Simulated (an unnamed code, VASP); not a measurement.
**One calculation of Nb2NF2, two programs**

```
Nb N F
1.0
     3.25160    0.00000    0.00000
    -1.62580    2.81597    0.00000
     0.00000    0.00000   34.00000
Nb N F
2 1 2
Direct
  0.33333 0.66667 0.52994
  0.66667 0.33333 0.47006
  0.00000 0.00000 0.50000
  0.66667 0.33333 0.56884
  0.33333 0.66667 0.43116
```

The cell was built by a generator and needn't be a form met in nature.

Alike in both runs: functional PBE; dispersion D3(BJ); k mesh 12 × 12 × 1; occupations gaussian, width 0.1 eV; no spin polarisation.

The unnamed code relaxed the structure, and its values are those at the end. VASP's run is a single point on that final structure, the one shown.

|  | VASP | unnamed code |
| --- | --- | --- |
| version | VASP 6.6.1 | unnamed code |
| potentials or method | VASP PAW PBE potentials, release 64 (Nb_sv, N, F) | scalar-relativistic, plane waves, PAW |
| plane-wave cutoff (eV) | 520 | 420 |
| valence electrons in the cell | 45 | 45 |

The unnamed code gave:

```
gap on the k mesh at the Fermi level (eV)  : none
rms of the force components (eV/Å)         : 0.000
work function, face that differs most (eV) : 3.91
```

What did VASP give for the same quantities?

gap on the k mesh at the Fermi level (eV): none; rms of the force components (eV/Å): 0.010; work function, face that differs most (eV): 3.78.

A gap of «none» marks a metal or a gap that the smearing closes.

Caveats: an odd number of electrons without spin polarisation forces a metal; a magnetic or distorted state may lie lower.
